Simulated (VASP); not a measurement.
# SrTiSi with PBEsol + D4: from relaxation to properties

Wanted: the relaxed cell of SrTiSi and its properties. The steps: rough relaxation of the start cell, relaxing cell and atoms (PBEsol + D4), density, ELF and potential (PBEsol + D4), band structure (PBEsol + D4), density of states (PBEsol + D4), optical spectrum (PBEsol + D4), bands along the symmetry lines (PBEsol + D4 + SOC) and bands along the symmetry lines (PBEsol + D4), changed input. The cell is invented: it takes the structure of a Materials Project entry for SrSiGe (space group 187 there), with some of its atoms replaced by other elements, volume scaled by an estimate. It may not be a known or stable phase.

Main program and level: VASP 6.6.1; PBEsol with D4; plane waves and PAW (Sr_sv, Ti_sv, Si), in the first sound run; inputs show where later runs differ.

## 1. The starting structure

Before any relaxation, the start is as follows. The structure is hexagonal, space group P-6m2 (No. 187). The conventional cell has a = 4.084 Å, b = 4.084 Å, c = 4.270 Å, α = 90.00°, β = 90.00°, γ = 120.00°. Sr has 6 Si at 3.18 Å and 6 Ti at 3.18 Å nearest. Nearest to Ti lie 3 Si at 2.36 Å and 6 Sr at 3.18 Å. Nearest to Si lie 3 Ti at 2.36 Å and 6 Sr at 3.18 Å. It derives from SrSiGe. it takes the structure of a Materials Project entry for SrSiGe (space group 187 there), with some of its atoms replaced by other elements, volume scaled by an estimate. Farther neighbours are not listed.

Coordinates:

```xyz
3
Lattice="4.0840 0.0000 0.0000 -2.0420 3.5368 0.0000 0.0000 0.0000 4.2699" Properties=species:S:1:pos:R:3 pbc="T T T"
Sr    2.0420    1.1789    0.0000
Ti    0.0000    0.0000    2.1349
Si    0.0000    2.3579    2.1349
```

## 2. Rough relaxation of the start cell

The start is only an estimate, so a cheap relaxation brings it near a minimum before any careful run. PBEsol restores the gradient expansion of exchange and is tuned for the cells of solids. A dispersion term adds the long-range attraction that semilocal functionals lack. D4 lets the coefficients depend on atomic charges too.

File INCAR:

```
SYSTEM = SrTiSi
PREC = Normal
ENCUT = 400
EDIFF = 1E-05
NELM = 60
ISMEAR = 1
SIGMA = 0.2
LREAL = .FALSE.
ALGO = Fast
GGA = PS
IVDW = 13
NBANDS = 19
LORBIT = 11
LWAVE = .FALSE.
LCHARG = .FALSE.
IBRION = 2
NSW = 40
ISIF = 3
EDIFFG = -0.04
```

File POSCAR:

```
SrTiSi
1.0
    4.0839530000      0.0000000000      0.0000000000
   -2.0419770000      3.5368070000      0.0000000000
    0.0000000000      0.0000000000      4.2698720000
Sr Ti Si
1 1 1
Direct
    0.6666666700      0.3333333300      0.0000000000
    0.0000000000      0.0000000000      0.5000000000
    0.3333333300      0.6666666700      0.5000000000
```

File KPOINTS:

```
Automatic mesh
0
Gamma
5 5 4
0 0 0
```

Potentials, in the order of the species: Sr_sv, Ti_sv and Si (PBE family, release 64).

Command:

```console
> mpirun -np 1 vasp_std
```

The log of the run:

```text
[banner, memory and clock lines left out]
running    1 mpi-ranks, on    1 nodes
 distrk:  each k-point on    1 cores,    1 groups
 distr:  one band on    1 cores,    1 groups

 POSCAR found type information on POSCAR SrTiSi
 POSCAR found :  3 types and       3 ions
|                                                                             |
|               ----> ADVICE to this user running VASP <----                  |
|                                                                             |
|     You enforced a specific xc type in the INCAR file but a different       |
|     [... a line on the potential file left out ...]
|     I HOPE YOU KNOW WHAT YOU ARE DOING!                                     |
|                                                                             |

 LDA part: xc-table for (Slater+PW92), standard interpolation
 POSCAR, INCAR and KPOINTS ok, starting setup
 FFT: planning ... GRIDC
 FFT: planning ... GRID_SOFT
 FFT: planning ... GRID
 WAVECAR not read
 entering main loop
       N       E                     dE             d eps       ncg     rms          rms(c)
DAV:   1     0.201278376163E+03    0.20128E+03   -0.11493E+04   570   0.117E+03
DAV:   2     0.361546802913E+01   -0.19766E+03   -0.19379E+03   590   0.346E+02
DAV:   3    -0.167881591731E+02   -0.20404E+02   -0.20140E+02  1057   0.893E+01
DAV:   4    -0.177714117497E+02   -0.98325E+00   -0.98289E+00   723   0.183E+01
DAV:   5    -0.178227269651E+02   -0.51315E-01   -0.51312E-01   891   0.348E+00    0.317E+01
RMM:   6    -0.159759320596E+02    0.18468E+01   -0.19298E+01   699   0.276E+01    0.106E+01
RMM:   7    -0.152507028520E+02    0.72523E+00   -0.31226E+00   637   0.149E+01    0.109E+01
RMM:   8    -0.152716034966E+02   -0.20901E-01   -0.11408E+00   744   0.548E+00    0.217E+00
RMM:   9    -0.152601707077E+02    0.11433E-01   -0.20354E-01   765   0.312E+00    0.845E-01
RMM:  10    -0.152674016395E+02   -0.72309E-02   -0.11792E-01   794   0.180E+00    0.628E-01
RMM:  11    -0.152689020349E+02   -0.15004E-02   -0.37360E-02   801   0.117E+00    0.296E-01
RMM:  12    -0.152714870383E+02   -0.25850E-02   -0.26878E-02   815   0.810E-01    0.249E-01
RMM:  13    -0.152722633751E+02   -0.77634E-03   -0.10594E-02   782   0.635E-01    0.603E-02
RMM:  14    -0.152732276018E+02   -0.96423E-03   -0.10393E-02   812   0.480E-01    0.535E-02
RMM:  15    -0.152736389760E+02   -0.41137E-03   -0.45647E-03   797   0.338E-01    0.340E-02
RMM:  16    -0.152741409800E+02   -0.50200E-03   -0.53303E-03   694   0.268E-01    0.452E-02
RMM:  17    -0.152743592117E+02   -0.21823E-03   -0.24397E-03   640   0.235E-01    0.779E-02
RMM:  18    -0.152746725296E+02   -0.31332E-03   -0.33880E-03   603   0.201E-01    0.789E-02
RMM:  19    -0.152747995308E+02   -0.12700E-03   -0.14871E-03   570   0.181E-01    0.847E-02
RMM:  20    -0.152750226707E+02   -0.22314E-03   -0.24559E-03   606   0.169E-01    0.704E-02
RMM:  21    -0.152751046228E+02   -0.81952E-04   -0.97576E-04   519   0.150E-01    0.733E-02
RMM:  22    -0.152752712916E+02   -0.16667E-03   -0.18141E-03   533   0.136E-01    0.755E-02
RMM:  23    -0.152753263885E+02   -0.55097E-04   -0.68139E-04   502   0.127E-01    0.773E-02
RMM:  24    -0.152754547073E+02   -0.12832E-03   -0.13811E-03   480   0.117E-01    0.933E-02
RMM:  25    -0.152754916397E+02   -0.36932E-04   -0.48851E-04   486   0.112E-01    0.820E-02
RMM:  26    -0.152755880230E+02   -0.96383E-04   -0.10714E-03   513   0.104E-01    0.741E-02
RMM:  27    -0.152756117566E+02   -0.23734E-04   -0.35950E-04   598   0.110E-01    0.462E-02
RMM:  28    -0.152756897371E+02   -0.77980E-04   -0.86744E-04   570   0.103E-01    0.185E-02
RMM:  29    -0.152757103403E+02   -0.20603E-04   -0.25176E-04   431   0.830E-02    0.240E-02
RMM:  30    -0.152757665688E+02   -0.56229E-04   -0.61420E-04   421   0.759E-02    0.242E-02
RMM:  31    -0.152757923696E+02   -0.25801E-04   -0.30275E-04   418   0.723E-02    0.225E-02
RMM:  32    -0.152758345403E+02   -0.42171E-04   -0.45267E-04   395   0.646E-02    0.246E-02
RMM:  33    -0.152758466397E+02   -0.12099E-04   -0.15219E-04   420   0.624E-02    0.233E-02
RMM:  34    -0.152758820541E+02   -0.35414E-04   -0.38819E-04   408   0.579E-02    0.217E-02
RMM:  35    -0.152758913469E+02   -0.92928E-05   -0.10840E-04   423   0.545E-02    0.267E-02
RMM:  36    -0.152759164232E+02   -0.25076E-04   -0.27250E-04   399   0.515E-02    0.323E-02
RMM:  37    -0.152759242984E+02   -0.78752E-05   -0.98359E-05   375   0.480E-02
   1 F= -.15703685E+02 E0= -.15703036E+02  d E =-.157037E+02
 curvature:   0.00 expect dE= 0.000E+00 dE for cont linesearch  0.000E+00
 trial: gam= 0.00000 g(F)=  0.474E-43 g(S)=  0.197E+01 ort = 0.000E+00 (trialstep = 0.100E+01)
 search vector abs. value=  0.197E+01
 bond charge predicted
       N       E                     dE             d eps       ncg     rms          rms(c)
DAV:   1    -0.539054822308E+02   -0.38630E+02   -0.61911E+02   942   0.244E+02    0.776E+01
RMM:   2    -0.445295622240E+02    0.93759E+01   -0.15091E+02   651   0.120E+02    0.346E+01
RMM:   3    -0.199331538605E+02    0.24596E+02   -0.55378E+01   714   0.485E+01    0.211E+01
RMM:   4    -0.138060079755E+02    0.61271E+01   -0.25371E+01   701   0.256E+01    0.160E+01
RMM:   5    -0.144151201150E+02   -0.60911E+00   -0.14193E+01   740   0.137E+01    0.937E+00
RMM:   6    -0.145403065861E+02   -0.12519E+00   -0.73402E+00   730   0.162E+01    0.484E+00
RMM:   7    -0.149098180170E+02   -0.36951E+00   -0.41893E+00   815   0.742E+00    0.371E+00
RMM:   8    -0.151565824771E+02   -0.24676E+00   -0.26773E+00   803   0.461E+00    0.369E+00
RMM:   9    -0.153376712128E+02   -0.18109E+00   -0.14658E+00   811   0.352E+00    0.348E+00
RMM:  10    -0.155108487451E+02   -0.17318E+00   -0.71044E-01   735   0.468E+00    0.272E+00
RMM:  11    -0.155752821889E+02   -0.64433E-01   -0.68413E-01   803   0.313E+00    0.211E+00
RMM:  12    -0.155899444014E+02   -0.14662E-01   -0.39922E-01   760   0.318E+00    0.627E-01
RMM:  13    -0.156242112472E+02   -0.34267E-01   -0.37042E-01   769   0.223E+00    0.775E-01
RMM:  14    -0.156412149276E+02   -0.17004E-01   -0.19730E-01   774   0.180E+00    0.361E-01
RMM:  15    -0.156595948048E+02   -0.18380E-01   -0.20789E-01   752   0.154E+00    0.169E-01
RMM:  16    -0.156712873732E+02   -0.11693E-01   -0.12479E-01   785   0.127E+00    0.230E-01
RMM:  17    -0.156851382321E+02   -0.13851E-01   -0.14416E-01   730   0.113E+00    0.369E-01
RMM:  18    -0.156928998944E+02   -0.77617E-02   -0.87823E-02   712   0.107E+00    0.390E-01
RMM:  19    -0.157027807225E+02   -0.98808E-02   -0.10540E-01   679   0.926E-01    0.427E-01
RMM:  20    -0.157081645993E+02   -0.53839E-02   -0.60095E-02   665   0.867E-01    0.423E-01
RMM:  21    -0.157153391364E+02   -0.71745E-02   -0.77804E-02   667   0.798E-01    0.389E-01
RMM:  22    -0.157192426438E+02   -0.39035E-02   -0.43253E-02   644   0.736E-01    0.384E-01
RMM:  23    -0.157247850611E+02   -0.55424E-02   -0.58370E-02   580   0.656E-01    0.433E-01
RMM:  24    -0.157276043173E+02   -0.28193E-02   -0.31875E-02   594   0.625E-01    0.422E-01
RMM:  25    -0.157315427739E+02   -0.39385E-02   -0.43982E-02   734   0.598E-01    0.340E-01
RMM:  26    -0.157334545077E+02   -0.19117E-02   -0.23168E-02   762   0.570E-01    0.248E-01
RMM:  27    -0.157364452991E+02   -0.29908E-02   -0.33036E-02   733   0.509E-01    0.179E-01
RMM:  28    -0.157378984705E+02   -0.14532E-02   -0.16948E-02   730   0.484E-01    0.108E-01
RMM:  29    -0.157401596978E+02   -0.22612E-02   -0.24641E-02   729   0.440E-01    0.554E-02
RMM:  30    -0.157412794382E+02   -0.11197E-02   -0.12532E-02   640   0.400E-01    0.365E-02
[...]
RMM:  49    -0.157502112382E+02   -0.69786E-04   -0.82654E-04   373   0.856E-02    0.821E-02
RMM:  50    -0.157502897881E+02   -0.78550E-04   -0.91433E-04   358   0.812E-02    0.842E-02
RMM:  51    -0.157503433575E+02   -0.53569E-04   -0.65770E-04   353   0.754E-02    0.869E-02
RMM:  52    -0.157504045668E+02   -0.61209E-04   -0.70525E-04   396   0.723E-02    0.911E-02
RMM:  53    -0.157504473215E+02   -0.42755E-04   -0.54114E-04   349   0.672E-02    0.918E-02
RMM:  54    -0.157504941113E+02   -0.46790E-04   -0.56098E-04   342   0.642E-02    0.934E-02
RMM:  55    -0.157505309743E+02   -0.36863E-04   -0.46002E-04   349   0.607E-02    0.955E-02
RMM:  56    -0.157505675797E+02   -0.36605E-04   -0.45269E-04   334   0.579E-02    0.969E-02
RMM:  57    -0.157505984649E+02   -0.30885E-04   -0.42509E-04   376   0.553E-02    0.952E-02
RMM:  58    -0.157506263375E+02   -0.27873E-04   -0.36004E-04   335   0.522E-02    0.965E-02
RMM:  59    -0.157506581605E+02   -0.31823E-04   -0.39437E-04   328   0.501E-02    0.983E-02
RMM:  60    -0.157506797145E+02   -0.21554E-04   -0.29122E-04   331   0.484E-02
|                                                                             |
|           W    W    AA    RRRRR   N    N  II  N    N   GGGG   !!!           |
|           W    W   A  A   R    R  NN   N  II  NN   N  G    G  !!!           |
|           W    W  A    A  R    R  N N  N  II  N N  N  G       !!!           |
|           W WW W  AAAAAA  RRRRR   N  N N  II  N  N N  G  GGG   !            |
|           WW  WW  A    A  R   R   N   NN  II  N   NN  G    G                |
|           W    W  A    A  R    R  N    N  II  N    N   GGGG   !!!           |
|                                                                             |
|     The electronic self-consistency was not achieved in the given           |
|     number of steps (NELM). The forces and other quantities evaluated       |
|     might not be reliable so examine the results carefully. If you find     |
|     spurious results, we suggest increasing NELM, if you were close to      |
|     convergence or switching to a different ALGO or adjusting the           |
|     density mixing parameters otherwise.                                    |
|                                                                             |

   2 F= -.16074074E+02 E0= -.16075615E+02  d E =-.370389E+00
 trial-energy change:   -0.370389  1 .order   -0.501353   -1.967846    0.965140
 step:   0.6070(harm=  0.6709)  dis= 0.00000  next Energy=   -16.271659 (dE=-0.568E+00)
 bond charge predicted
       N       E                     dE             d eps       ncg     rms          rms(c)
DAV:   1    -0.195588541967E+02   -0.38082E+01   -0.69192E+01   834   0.833E+01    0.179E+01
RMM:   2    -0.171987365442E+02    0.23601E+01   -0.20779E+01   665   0.353E+01    0.841E+00
RMM:   3    -0.158998440997E+02    0.12989E+01   -0.32268E+00   654   0.157E+01    0.352E+00
RMM:   4    -0.157560819944E+02    0.14376E+00   -0.16103E+00   726   0.926E+00    0.151E+00
RMM:   5    -0.157974440836E+02   -0.41362E-01   -0.44756E-01   828   0.426E+00    0.129E+00
RMM:   6    -0.158351588948E+02   -0.37715E-01   -0.23579E-01   885   0.243E+00    0.799E-01
RMM:   7    -0.158563354642E+02   -0.21177E-01   -0.12258E-01   815   0.216E+00    0.253E-01
RMM:   8    -0.158673633014E+02   -0.11028E-01   -0.12118E-01   834   0.172E+00    0.310E-01
RMM:   9    -0.158736204294E+02   -0.62571E-02   -0.64834E-02   903   0.116E+00    0.428E-01
RMM:  10    -0.158781069177E+02   -0.44865E-02   -0.45751E-02   902   0.878E-01    0.539E-01
RMM:  11    -0.158809046666E+02   -0.27977E-02   -0.27535E-02   882   0.725E-01    0.518E-01
RMM:  12    -0.158831813874E+02   -0.22767E-02   -0.22268E-02   828   0.677E-01    0.392E-01
RMM:  13    -0.158852559526E+02   -0.20746E-02   -0.17129E-02   797   0.820E-01    0.597E-01
RMM:  14    -0.158862996917E+02   -0.10437E-02   -0.11469E-02   854   0.451E-01    0.568E-01
RMM:  15    -0.158868558508E+02   -0.55616E-03   -0.84701E-03   766   0.389E-01    0.495E-01
RMM:  16    -0.158869654743E+02   -0.10962E-03   -0.83861E-03   810   0.475E-01    0.238E-01
RMM:  17    -0.158873175148E+02   -0.35204E-03   -0.58821E-03   777   0.351E-01    0.197E-01
RMM:  18    -0.158879023615E+02   -0.58485E-03   -0.51576E-03   778   0.319E-01    0.172E-01
RMM:  19    -0.158882869150E+02   -0.38455E-03   -0.38074E-03   757   0.285E-01    0.168E-01
RMM:  20    -0.158884883036E+02   -0.20139E-03   -0.43373E-03   786   0.286E-01    0.159E-01
RMM:  21    -0.158886989835E+02   -0.21068E-03   -0.26241E-03   751   0.221E-01    0.158E-01
RMM:  22    -0.158889760606E+02   -0.27708E-03   -0.31945E-03   684   0.192E-01    0.153E-01
RMM:  23    -0.158891412064E+02   -0.16515E-03   -0.19112E-03   599   0.169E-01    0.143E-01
RMM:  24    -0.158893546665E+02   -0.21346E-03   -0.23954E-03   578   0.153E-01    0.138E-01
RMM:  25    -0.158894777739E+02   -0.12311E-03   -0.14339E-03   569   0.144E-01    0.159E-01
RMM:  26    -0.158896301362E+02   -0.15236E-03   -0.19039E-03   695   0.161E-01    0.758E-02
RMM:  27    -0.158897190669E+02   -0.88931E-04   -0.10592E-03   618   0.135E-01    0.505E-02
RMM:  28    -0.158898463101E+02   -0.12724E-03   -0.14484E-03   540   0.111E-01    0.506E-02
RMM:  29    -0.158899133852E+02   -0.67075E-04   -0.81393E-04   544   0.108E-01    0.581E-02
RMM:  30    -0.158900156535E+02   -0.10227E-03   -0.11572E-03   533   0.964E-02    0.440E-02
[...]
RMM:  36    -0.158903823991E+02   -0.46103E-04   -0.51996E-04   376   0.606E-02    0.292E-02
RMM:  37    -0.158904047192E+02   -0.22320E-04   -0.27575E-04   362   0.579E-02    0.293E-02
RMM:  38    -0.158904426411E+02   -0.37922E-04   -0.42641E-04   436   0.575E-02    0.216E-02
RMM:  39    -0.158904605810E+02   -0.17940E-04   -0.21805E-04   443   0.554E-02    0.136E-02
RMM:  40    -0.158904917880E+02   -0.31207E-04   -0.34906E-04   384   0.508E-02    0.112E-02
RMM:  41    -0.158905054948E+02   -0.13707E-04   -0.17295E-04   344   0.480E-02    0.116E-02
RMM:  42    -0.158905321143E+02   -0.26619E-04   -0.29958E-04   337   0.443E-02    0.130E-02
RMM:  43    -0.158905443320E+02   -0.12218E-04   -0.15180E-04   336   0.422E-02    0.138E-02
RMM:  44    -0.158905658700E+02   -0.21538E-04   -0.24140E-04   317   0.390E-02    0.146E-02
RMM:  45    -0.158905738753E+02   -0.80053E-05   -0.10454E-04   311   0.376E-02    0.148E-02
RMM:  46    -0.158905914644E+02   -0.17589E-04   -0.19931E-04   299   0.350E-02    0.157E-02
RMM:  47    -0.158905978018E+02   -0.63374E-05   -0.83892E-05   302   0.339E-02
   3 F= -.16250632E+02 E0= -.16252940E+02  d E =-.546948E+00
 curvature:  -0.32 expect dE=-0.984E-04 dE for cont linesearch -0.882E-04
 trial: gam= 0.00000 g(F)=  0.642E-44 g(S)=  0.305E-03 ort =-0.232E-01 (trialstep = 0.921E+00)
 search vector abs. value=  0.305E-03
 reached required accuracy - stopping structural energy minimisation
```

Run time: 49 s. Hardware: 1 MPI rank of Intel Xeon Platinum 8375C at 2.90GHz (Ice Lake), shared host; peak memory 0.14 GiB.

Lines that name or quote the potential files are left out of all logs, and their timing lines are given in words.

(Continued in part 2 of 5.)

[Lines on the potential files, build, host, timing and source positions are cut from VASP's logs without a mark.]

[Logs are printed without paths, hosts, clocks, repeated set-up lines and the standing remarks that a program may print on its own settings, such as how far it seeks lower states.]

[Hosts, paths, dates, database ids (printed as entryN), source tags and the programs' standing remarks are cut or masked in the printed files.]

[A measured line is paired with the nearest computed mode of its activity, which favours agreement.]

[In band tables of VASP the shares of atoms and orbitals are scaled to a sum of 1 inside the atoms' spheres.]
